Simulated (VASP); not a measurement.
Ti2Sn: relaxation of cell and atoms with PBE

Ti2Sn:

```
CELL_PARAMETERS angstrom
2.54434 1.46898 2.53210
-2.54434 1.46898 2.53210
0.00000 -2.93796 2.53210
ATOMIC_POSITIONS crystal
Ti 0.16616 0.16616 0.16616
Ti 0.83384 0.83384 0.83384
Sn 0.50000 0.50000 0.50000
```

The cell was built by a generator and needn't be a form met in nature.

| Property | Result |
| --- | --- |
| Program | VASP 6.6.1 |
| Task | relaxation of cell and atoms |
| Functional | PBE |
| Potentials or basis | VASP PAW PBE potentials, release 64 (Ti_sv, Sn_d) |
| Cutoff | 520 eV |
| k mesh | 5 × 5 × 5 |
| Occupations | gaussian, width 0.15 eV |
| Spin | no spin polarisation |
| Further INCAR settings | PREC = Normal; ALGO = Fast; EDIFF = 0.0001; IBRION = 2; EDIFFG = -0.08; NSW = 24; ISIF = 3 |

* Relaxed volume: 19.93 Å³/atom
* Relaxed cell: a = 4.019 Å, b = 4.019 Å, c = 4.019 Å, α = 75.74°, β = 75.74°, γ = 75.74°
* Space group after relaxing (to 0.05 Å): R-3m (No. 166)
* Energy gained by relaxing: 190.5 meV/atom
* Ionic steps: 10
* Pressure after relaxing: 0.0 GPa
* Largest force after relaxing: 0.006 eV/Å
* Band gap on the k mesh: none (metal or under the smearing width)

Forces in eV/Å, atoms in the order of the input:
```
Ti   0.000  0.000 -0.006
Ti   0.000  0.000  0.006
Sn   0.000  0.000  0.000
```

Stress tensor (GPa, compression positive):
```
-0.05  0.00  0.00
 0.00 -0.05  0.00
 0.00  0.00  0.04
```

The path:
```csv
step,energy change (eV),largest force (eV/Å),pressure (GPa),volume (Å³)
1,0.0000,0.1121,6.40,56.78
2,-0.4329,0.7650,-2.68,62.56
3,-0.5001,0.7368,-2.12,60.75
4,-0.5461,0.4502,0.98,58.83
5,-0.5460,0.3838,1.93,58.41
6,-0.5695,0.0109,0.99,59.23
7,-0.5703,0.0347,0.75,59.36
8,-0.5705,0.0631,0.71,59.39
9,-0.5706,0.0542,-0.89,60.12
10,-0.5714,0.0058,-0.02,59.79
```

Final structure:
```cif
data_structure
_symmetry_space_group_name_H-M 'P 1'
_symmetry_Int_Tables_number 1
_cell_length_a 4.0193
_cell_length_b 4.0193
_cell_length_c 4.0193
_cell_angle_alpha 75.736
_cell_angle_beta 75.736
_cell_angle_gamma 75.736
_cell_volume 59.79
loop_
_atom_site_label
_atom_site_type_symbol
_atom_site_fract_x
_atom_site_fract_y
_atom_site_fract_z
_atom_site_occupancy
Ti1 Ti 0.17661 0.17661 0.17661 1
Ti2 Ti 0.82339 0.82339 0.82339 1
Sn1 Sn 0.50000 0.50000 0.50000 1
```

Levels at points of the mesh, in eV from the Fermi level:
```tsv
k point	band 16	band 17	band 18	band 19	band 20	band 21	band 22	band 23
(0.00, 0.00, 0.00)	-2.17	-0.14	0.37	0.52	0.52	0.62	0.62	1.17
```

Wall time 54 s on 2 MPI ranks on Intel(R) Xeon(R) Platinum 8488C (Sapphire Rapids), with other jobs on the host, peak memory 0.15 GiB a rank.
